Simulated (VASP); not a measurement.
Consider the following.

```
CELL_PARAMETERS angstrom
      1.58640    -2.72052     0.00000
      1.58640     2.72052     0.00000
      0.00000     0.00000     3.52631
ATOMIC_POSITIONS crystal
  Hf 0.00000 0.00000 0.00000
  B  0.33333 0.66667 0.50000
  B  0.66667 0.33333 0.50000
```

Level of theory: PBE GGA, VASP's PBE PAW potentials (set 64) (plane waves; VASP). Settings: 600 eV cut-off, 10×10×8 Γ-centred mesh, first-order Methfessel-Paxton smearing of 0.10 eV, potentials Hf_pv B.

### Question
Give the stress tensor in GPa (positive for a compressed cell).

### Answer

```
-6.80   0.00   0.00
 0.00  -1.88   0.00
 0.00   0.00  -5.58
```
The pressure is its mean diagonal, -4.75 GPa.

The compound is HfB2 in the AlB2 type structure. This cell was strained or had an atom moved on purpose.
